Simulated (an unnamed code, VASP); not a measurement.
# GeS (honeycomb GeS, 2 layers, AA stacking) in two plane-wave programs

Aim: how closely do two programs agree when they are given the same cell, functional and k mesh? The structure shown is the end of the unnamed-code relaxation below.

Method: plane waves, with VASP 6.6.1 beside it; PBE with D3(BJ), in the unnamed code.

## 1. Starting point

The cell holds 4 atoms: 2 S and 2 Ge. Cell: a = 3.482 Å, b = 3.482 Å, c = 23.020 Å, α = 90.0°, β = 90.0°, γ = 120.0°. Vacuum lies along c.

## 2. The unnamed code: relaxation, PBE with D3(BJ)

The unnamed code runs on its default PAW (the set named soft_2) files.

This run makes the geometry at which the two programs are then compared.

input.yaml

```yaml
crystal:
  lattice:
    - [3.49, 0.0, 0.0]
    - [-1.745, 3.0224286592, 0.0]
    - [0.0, 0.0, 23.02]
  atoms:
    - { symbol: S, position: [0.6666666667, 0.3333333333, 0.3692441355] }
    - { symbol: Ge, position: [0.3333333333, 0.6666666667, 0.4283231972] }
    - { symbol: S, position: [0.6666666667, 0.3333333333, 0.5716768028] }
    - { symbol: Ge, position: [0.3333333333, 0.6666666667, 0.6307558645] }
kpoints:
  mp_grid: { grid: [12, 12, 1] }
hamiltonian:
  xc: pbe
  dispersion: d3bj
scf:
  occupations: { method: fermi_dirac, width: 0.05 }
  convergence: { dr2_threshold: 1.0e-08 }
efield:
  axis: 3
  dipole_correction: true
  ramp_position: 0.97
  ramp_width: 0.04
relax:
  f_tol: 0.01
  cell: { fix: [c, alpha, beta] }
output:
  write_potential: true
  write_density: true
  volumetric_format: npy
```

Run with:

```bash
dft run input.yaml --threads 4 --pin off --max-ram 8192MiB --backend cpu --events-out ev --progress --plain --runs-dir out
```

Numbers of over 12 decimals in the logs are rounded to 6 here.

The log of the run:

```text
Warning: relax.cell: scf.convergence.dr2_threshold = 1e-8 eV is looser than the 4e-10 eV advised for a relaxation that steers and ends on the stress (1e-10 eV for each atom of the cell: 4). What an SCF threshold leaves in a stress goes as its square root, and in the free energy as the threshold itself, and one threshold admits the most on a small cell: [figures from the program's tests cut] Set scf.convergence.dr2_threshold to 4e-10 eV or tighter. The threshold is an SCF's pass mark: one that does not reach it within its budget of iterations ends unconverged, or closes short of it on a stop that the run arms, and scf.convergence.dr2_threshold's page says what that costs each kind of run
Engine: dft, aarch64-unknown-linux-gnu
Pseudopotentials: kind: paw
Pseudopotential: S, paw, valence charge 6, recommended cutoff 420 eV (normal), S.paw
Pseudopotential: Ge, paw, valence charge 14, recommended cutoff 420 eV (normal), Ge.paw
Functional definition: PBE
  parameter kappa = 0.804
  parameter beta = 0.066725
  exchange = pbe_x(kappa = kappa, mu = beta*pi^2/3)
  correlation = pbe_c(beta = beta)
Crystal: 4 atoms, lattice volume = 242.821 Å³
Basis set: ecut = 420 eV, 4715 PW (Γ), exchange–correlation on 48×48×320 points (8 copies of the dense FFT grid, shifted against one another)
Bands: 24, of which v1, the nominal top of the filled ones, is band 20 counted from 1 (19 counted from 0)
Symmetry: 6 space group operations
Space group: P3m1 (ITA 156), of the structure as read, at distance tolerance 6.2e-5 Å
k-points: 19 of 144 (time reversal used)
Non-local potential: S, projectors of the file, l = 0: 2, l = 1: 2, l = 2: 2
Non-local potential: Ge, projectors of the file, l = 0: 2, l = 1: 2, l = 2: 3, l = 3: 1
PAW form: soft (Blöchl's): semilocal exchange-correlation on the pseudo side does not see the compensation charge
PAW one-centre angular grid: S, 110 points (default); XC on 64 Gauss nodes
PAW one-centre angular grid: Ge, 590 points (default); XC on 64 Gauss nodes
Initial density: superposition of atomic densities (neutral atoms: chi_scale 0, normalization atom), corrected by the library's trained network
Initial wavefunctions: pseudopotential atomic-orbital guess
Functional: x = pbe(κ = 0.804, μ = 0.219515), c = pbe(β = 0.066725)
SCF iter   1: F=—  HF=-10395.846941 eV  |F-HF|=—  |Δ(HF+E_count)|=         —  Δρ=1.85e-3  dr2=2.64e-2  ethr=1.77e-3  p=0.106 e·Å  D=7.89e-2 V/Å  ΔV_dip=-1.82 eV  dr2_dipole=2.20e-3  V_vac-E_F(+/−)=3.89/5.71 eV  ⟨swp⟩=8.0  Hψ=2344  notcnv=0
efield: sawtooth ramp at fractional position 0.9700 (set: `efield.ramp_position`, or a place that a band, a saddle search or an elastic batch's reference lends), width 0.0400; the density the first Hamiltonian is built on has a dipole p = 0.106 e·Å; the dipole correction subtracts the counter field D = 7.89e-2 V/Å, which shifts the + side's vacuum level by -1.82 eV against the − side's; the planar-averaged density in the ramp window peaks in size at 4.3e-5 e/Å³
preconditioner: auto → none  [insulator: Δε(μ)=1.534 eV  Ē_g=8.662 eV  σ=0.050 eV  W_gap=1.00  n_scr=14 (ndim 8)  ℏωp=10.7 eV  f_vac=0.581  D(μ)=0.00/eV (n_scr^D=0)  ε∞_Penn≈2.5]
SCF iter   2: F=—  HF=-10395.850708 eV  |F-HF|=—  |Δ(HF+E_count)|=   3.77e-3  Δρ=1.95e-3  dr2=5.48e-2  ethr=6.59e-5  p=0.067 e·Å  D=5.03e-2 V/Å  ΔV_dip=-1.16 eV  dr2_dipole=1.88e-2  V_vac-E_F(+/−)=4.26/5.42 eV  ⟨swp⟩=3.6  Hψ=1072  notcnv=0
SCF iter   3: F=—  HF=-10395.846222 eV  |F-HF|=—  |Δ(HF+E_count)|=   4.49e-3  Δρ=1.11e-3  dr2=2.51e-2  ethr=6.59e-5  p=0.116 e·Å  D=8.62e-2 V/Å  ΔV_dip=-1.98 eV  dr2_dipole=1.20e-2  V_vac-E_F(+/−)=3.87/5.85 eV  ⟨swp⟩=3.3  Hψ=910  notcnv=0
SCF iter   4: F=—  HF=-10395.842457 eV  |F-HF|=—  |Δ(HF+E_count)|=   3.76e-3  Δρ=4.66e-4  dr2=2.79e-3  ethr=6.28e-5  p=0.099 e·Å  D=7.37e-2 V/Å  ΔV_dip=-1.70 eV  dr2_dipole=1.35e-3  V_vac-E_F(+/−)=4.00/5.69 eV  ⟨swp⟩=1.5  Hψ=594  notcnv=0
SCF iter   5: F=—  HF=-10395.842386 eV  |F-HF|=—  |Δ(HF+E_count)|=   7.11e-5  Δρ=2.10e-4  dr2=8.39e-4  ethr=6.98e-6  p=0.091 e·Å  D=6.76e-2 V/Å  ΔV_dip=-1.56 eV  dr2_dipole=7.26e-5  V_vac-E_F(+/−)=4.03/5.59 eV  ⟨swp⟩=2.0  Hψ=537  notcnv=0
SCF iter   6: F=—  HF=-10395.842302 eV  |F-HF|=—  |Δ(HF+E_count)|=   8.46e-5  Δρ=6.96e-5  dr2=2.69e-5  ethr=2.10e-6  p=0.089 e·Å  D=6.60e-2 V/Å  ΔV_dip=-1.52 eV  dr2_dipole=9.30e-7  V_vac-E_F(+/−)=4.07/5.59 eV  ⟨swp⟩=2.0  Hψ=536  notcnv=0
SCF iter   7: F=—  HF=-10395.842219 eV  |F-HF|=—  |Δ(HF+E_count)|=   8.24e-5  Δρ=2.80e-5  dr2=1.64e-6  ethr=6.72e-8  p=0.088 e·Å  D=6.57e-2 V/Å  ΔV_dip=-1.51 eV  dr2_dipole=1.45e-8  V_vac-E_F(+/−)=4.07/5.58 eV  ⟨swp⟩=2.0  Hψ=586  notcnv=0
[...]
efield: sawtooth ramp at fractional position 0.9700 (set: `efield.ramp_position`, or a place that a band, a saddle search or an elastic batch's reference lends), width 0.0400; the density the first Hamiltonian is built on has a dipole p = 0.087 e·Å; the dipole correction subtracts the counter field D = 6.48e-2 V/Å, which shifts the + side's vacuum level by -1.49 eV against the − side's; the planar-averaged density in the ramp window peaks in size at 2.1e-5 e/Å³
[...]
relax step   5: F+E_penalty+E_count = -10395.84761038 eV  Δ(F+E_penalty+E_count) = -5.765e-5 eV  max|allowed force component| = 1.617e-3 eV/Å  Δτ_max = 0.0078 Å  P = +0.003 GPa  Ω = 241.760 Å³  energy of the carried Pulay correction = +4.387e-5 eV  fix = [c, alpha, beta]  reactions: c -0.002 GPa  (8 SCF iters, accepted)
Initial wavefunctions: pseudopotential atomic-orbital guess (no wavefunctions were taken with the density)
iter 1 solved again at ethr=1.72e-7 eV; its pass at ethr=3.10e-3 eV (dr2=6.89e-5 eV) is discarded
SCF iter   1: F=—  HF=-10395.847633 eV  |F-HF|=—  |Δ(HF+E_count)|=         —  Δρ=1.85e-6  dr2=4.60e-9  ethr=1.72e-7  p=0.087 e·Å  D=6.49e-2 V/Å  ΔV_dip=-1.49 eV  dr2_dipole=6.87e-10  V_vac-E_F(+/−)=4.05/5.54 eV  ⟨swp⟩=4.7  Hψ=3953  notcnv=0
efield: sawtooth ramp at fractional position 0.9700 (set: `efield.ramp_position`, or a place that a band, a saddle search or an elastic batch's reference lends), width 0.0400; the density the first Hamiltonian is built on has a dipole p = 0.087 e·Å; the dipole correction subtracts the counter field D = 6.49e-2 V/Å, which shifts the + side's vacuum level by -1.49 eV against the − side's; the planar-averaged density in the ramp window peaks in size at 2.1e-5 e/Å³
eigensolver tolerance schedule: the retry pair's looser diagonalisation over-reported the residual by 14966.03 of it (diagonalisation noise at 4.95 of the residual, at the tolerance the schedule requests for it); recorded, not acted on — ethr = c·dr2/N_el stays at c = 1.0e-1
preconditioner: auto → none  [insulator: Δε(μ)=1.288 eV  Ē_g=8.685 eV  σ=0.050 eV  W_gap=1.00  n_scr=14 (ndim 8)  ℏωp=10.7 eV  f_vac=0.588  D(μ)=0.00/eV (n_scr^D=0)  ε∞_Penn≈2.5]
SCF iter   2: F=—  HF=-10395.847570 eV  |F-HF|=—  |Δ(HF+E_count)|=   6.21e-5  Δρ=1.60e-6  dr2=3.04e-8  ethr=1.15e-11  p=0.087 e·Å  D=6.49e-2 V/Å  ΔV_dip=-1.49 eV  dr2_dipole=1.07e-8  V_vac-E_F(+/−)=4.05/5.54 eV  ⟨swp⟩=12.9  Hψ=3721  notcnv=0
SCF iter   3: F=—  HF=-10395.847570 eV  |F-HF|=—  |Δ(HF+E_count)|=   1.04e-9  Δρ=1.34e-6  dr2=3.28e-8  ethr=1.15e-11  p=0.087 e·Å  D=6.49e-2 V/Å  ΔV_dip=-1.49 eV  dr2_dipole=1.41e-8  V_vac-E_F(+/−)=4.05/5.54 eV  ⟨swp⟩=2.7  Hψ=769  notcnv=0
SCF iter   4: F=-10395.847570 eV  HF=-10395.847570 eV  |F-HF|=2.26e-9  |Δ(HF+E_count)|=   4.56e-9  Δρ=5.16e-7  dr2=2.23e-9  ethr=1.15e-11  p=0.087 e·Å  D=6.49e-2 V/Å  ΔV_dip=-1.49 eV  dr2_dipole=3.92e-10  V_vac-E_F(+/−)=4.05/5.54 eV  ⟨swp⟩=6.1  Hψ=2660  notcnv=0
SCF 6 converged in 4 iterations: F = -10395.847570 eV  dr2 = 2.23e-9
relax step   6: F+E_penalty+E_count = -10395.84757039 eV  Δ(F+E_penalty+E_count) = +3.999e-5 eV  max|allowed force component| = 1.621e-3 eV/Å  Δτ_max = 0.0000 Å  P = +0.003 GPa  Ω = 241.760 Å³  fix = [c, alpha, beta]  reactions: c -0.002 GPa  stress off target by 4.91e-3 GPa on what of the cell is left free  SCF on the basis re-selected at this cell (its energy is not comparable with the rows above)  (4 SCF iters)
basis re-selected at this cell: Δ(F+E_penalty+E_count) = +3.999e-5 eV, ΔP = -0.000 GPa vs the last step (what re-selecting the basis moved, of the pressure what is left beyond the Pulay correction that the steps carried, after the strain that the cell walked since its last selection, with what the two solves' SCF thresholds leave and, on support functions, any second-order correction that the steps lacked; it is no m [...]
SCF converged after 4 iterations
Free energy (F): -10395.847570 eV
Harris-Foulkes:  -10395.847570 eV  (|F-HF|=2.26e-9)
Internal energy: -10395.847570 eV  (E = F + TS)
E sigma→0 (E₀):  -10395.847570 eV
Entropy (-TS):   -0.000001 eV (-0.000 meV/atom)
Fermi energy:    -0.412972 eV
Dipole field:    D = 0.064884 V/Å  (p = 0.086689 e·Å, saw-weighted, corrected)
Work function:   Φ+ = 4.0485 eV   Φ− = 5.5421 eV
Levels:          The Fermi level and band energies are counted from a zero that moves with the ramp; work functions are not
--- Per-component energies (eV) ---
  E_band       = -638.179592
  E_kinetic    = 430.909089
  E_local      = -27454.280141  (includes V_loc(G=0)·N_el)
  E_nonlocal   = 887.545137
  E_hartree    = 13210.469660
  E_xc         = -343.536801
  E_vxc        = -301.133915  (∫ρ·V_xc dr)
  E_paw        = -5232.247984  (= ΣΔE_a)
  E_vpaw       = -620.858690  (= ΣTr[D̂ρ^β])
  E_aug_tail   = 0.000659  (compensation charges beyond the density's cutoff)
  E_efield     = 0.002812  (sawtooth field / dipole correction)
  E_vefield    = -1.297848  (∫n·V_field dr)
  E_ewald      = 8106.218493
  E_disp       = -0.928493  (pairwise vdW)
  E_smearing   = -0.000001  (= −TS)
  E_closure    = -0.000000  (closes the sum)
  Σ components = -10395.847570   (vs F -10395.847570, Δ=0.00e0)
--- Forces (eV/Å), atoms counted from 1 ---
  atom   1  S     -0.00000000     0.00000000     0.00034371
  atom   2  Ge     0.00000000    -0.00000000    -0.00054524
  atom   3  S      0.00000000     0.00000000    -0.00143299
  atom   4  Ge     0.00000000    -0.00000000     0.00161713
  max |Σ_I F_I| component: 1.74e-5 eV/Å
--- Stress (GPa, compression-positive) ---
        0.004913      -0.000000      -0.000000
       -0.000000       0.004913       0.000000
       -0.000000       0.000000      -0.001803
  P = ⅓ Tr σ = 0.0027 GPa (0.027 kbar)
--- Band table (eV; the first three rows and the last of 19) ---
  k-point 0: bands = [... 16 lower, -2.5882, -1.7915, -1.7915, -1.2133, 0.8958, 2.0540, 3.0206, 3.0206]
  k-point 1: bands = [... 16 lower, -2.6784, -2.3958, -1.9167, -1.1113, 1.2423, 2.2996, 2.8788, 3.1409]
  k-point 2: bands = [... 16 lower, -3.0204, -2.5388, -2.2245, -1.0859, 1.2287, 2.1506, 2.8414, 3.3695]
  k-point 18: bands = [... 16 lower, -4.5460, -3.5473, -3.0780, -2.0376, 0.2600, 1.3774, 2.3664, 3.4637]
--- Relaxed structure (5 steps of the walk, 4 accepted, 1 SCFs on fresh bases) ---
  F+E_penalty+E_count = -10395.84757039 eV   max|allowed force component| = 1.621e-3 eV/Å   (the final SCF, on the basis selected at the relaxed cell)
  cell:  # Å, volume = 241.7603 Å³
    - [3.482367, -2.824961457348378e-19, 0]
    - [-1.741183, 3.015818, 0]
    - [0, 0, 23.02]
  atoms:
    - { symbol: S, position: [0.666667, 0.333333, 0.373036] }
    - { symbol: Ge, position: [0.333333, 0.666667, 0.432072] }
    - { symbol: S, position: [0.666667, 0.333333, 0.567878] }
    - { symbol: Ge, position: [0.333333, 0.666667, 0.627013] }
```

The job ended after 15 s (4 threads of Arm Neoverse V1, shared host; peak memory 0.53 GiB).

[end of part 1 of 2]

[Lines on the potential files, build, host, timing and source positions are cut from VASP's logs without a mark.]

[Logs are printed without paths, hosts, clocks, repeated set-up lines and the standing remarks that a program may print on its own settings, such as how far it seeks lower states.]

[Hosts, paths, dates, database ids (printed as entryN), source tags and the programs' standing remarks are cut or masked in the printed files.]

[VASP runs that did not converge can be left out without a line of their own.]
